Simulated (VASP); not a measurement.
LaN: single point with r2SCAN

Crystal: LaN.

```xyz
2
Lattice="0.0000 2.8024 2.8024 2.8024 0.0000 2.8024 2.8024 2.8024 0.0000" Properties=species:S:1:pos:R:3 pbc="T T T"
La    0.0000    0.0000    0.0000
N     1.4012    1.4012    1.4012
```

The cell was built by a generator and needn't be a form met in nature.

```
Program             : VASP 6.6.1
Task                : single point
Functional          : r2SCAN
Potentials or basis : VASP PAW PBE potentials, release 64 (La, N)
Cutoff              : 520 eV
k mesh              : 6 × 6 × 6
Occupations         : methfessel-paxton, width 0.2 eV
Spin                : no spin polarisation
```

- Pressure: -0.2 GPa
- Band gap on the k mesh: 1.53 eV, indirect (least direct gap 2.51 eV)

Levels at points of the mesh, in eV from the valence-band top:
```tsv
k point	band 6	band 7	band 8	band 9	band 10	band 11
(0.00, 0.00, 0.00)	-2.02	-2.02	-2.02	1.53	4.34	4.34
(0.50, 0.00, 0.00)	-1.41	-1.41	-0.60	2.91	4.21	4.25
(0.50, 0.50, 0.00)	-2.54	0.00	0.00	2.51	3.77	4.51
```

Run time: 42 s on 1 thread of Intel(R) Xeon(R) Platinum 8488C (Sapphire Rapids) (shared host), peak memory 0.18 GiB.

Caveat: the PAW data sets were made with another functional, which shifts forces and pressure a little; spin-orbit coupling is left out, which moves the levels of the heavy elements. A k mesh can miss the band edges.
